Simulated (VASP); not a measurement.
OSZICAR of a VASP run on Yb (fcc):

OSZICAR:
```
       N       E                     dE             d eps       ncg     rms          rms(c)
DAV:   1     0.170499428047E+02    0.17050E+02   -0.34375E+03  4376   0.470E+02
DAV:   2    -0.111597311373E+01   -0.18166E+02   -0.17740E+02  4796   0.111E+02
DAV:   3    -0.143983629403E+01   -0.32386E+00   -0.32340E+00  4772   0.101E+01
DAV:   4    -0.144101048618E+01   -0.11742E-02   -0.11742E-02  4440   0.801E-01
DAV:   5    -0.144101866631E+01   -0.81801E-05   -0.81801E-05  4732   0.609E-02    0.729E+00
DAV:   6    -0.144941671191E+01   -0.83980E-02   -0.10169E-03  4512   0.222E-01    0.437E+00
DAV:   7    -0.145429976186E+01   -0.48830E-02   -0.22940E-03  4696   0.349E-01    0.538E-02
DAV:   8    -0.145432488667E+01   -0.25125E-04   -0.68518E-05  4656   0.598E-02    0.148E-02
DAV:   9    -0.145432878974E+01   -0.39031E-05   -0.62961E-06  4688   0.176E-02    0.341E-03
DAV:  10    -0.145432771569E+01    0.10741E-05   -0.21014E-06  4468   0.868E-03    0.207E-03
DAV:  11    -0.145432776862E+01   -0.52928E-07   -0.77514E-08  2112   0.183E-03
   1 F= -.14543278E+01 E0= -.14537816E+01  d E =-.163847E-02
```

Task: Which electronic solver shows in the log?

Result: It is blocked Davidson (ALGO = Normal, or the opening steps of other solvers). The INCAR had ALGO = Normal.

Task: Can the final energy be trusted as converged?

Result: The calculation finished and met its thresholds. It stopped with EDIFF = 1E-6, NELM = 100 (PBE GGA, plane waves, VASP's PBE PAW potentials (set 64)). The 4f electrons are frozen in the core of the lanthanide potential, so the filled 4f levels of divalent Yb are missing from the bands.

The crystal is Yb metal in an fcc cell strained to face-centred orthorhombic (Fmmm), with one atom per primitive cell. The cell was not relaxed at this level. The run is one of a series of settings (NBANDS = 12 against the base run), some of them coarse on purpose.
